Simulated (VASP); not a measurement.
All values below come from r2SCAN meta-GGA, VASP's PBE PAW potentials (set 64) (plane waves; VASP). For the first row: Run with 400 eV cut-off, 9×9×9 Γ-centred mesh, tetrahedra with Blöchl corrections, potentials Ge_d Te.

```tsv
system	energy (eV/atom)
GeTe (relaxed from the alpha-GeTe structure, space group R3m)	-19.6740
Ge (diamond)	-13.8670
Te (trig)	-25.4140
```

The references are the elements' solids at the same level; no temperature or zero-point terms are added.   Spin-orbit coupling is left out, which shifts such energies by up to tenths of an eV for the heavy elements here.

**Question.** What is the formation energy per atom of GeTe?

**Answer.** The references average (1×(-13.8670) + 1×(-25.4140))/2 = -19.6405 eV, so the formation energy is -19.6740 − (-19.6405) = -0.033 eV/atom.
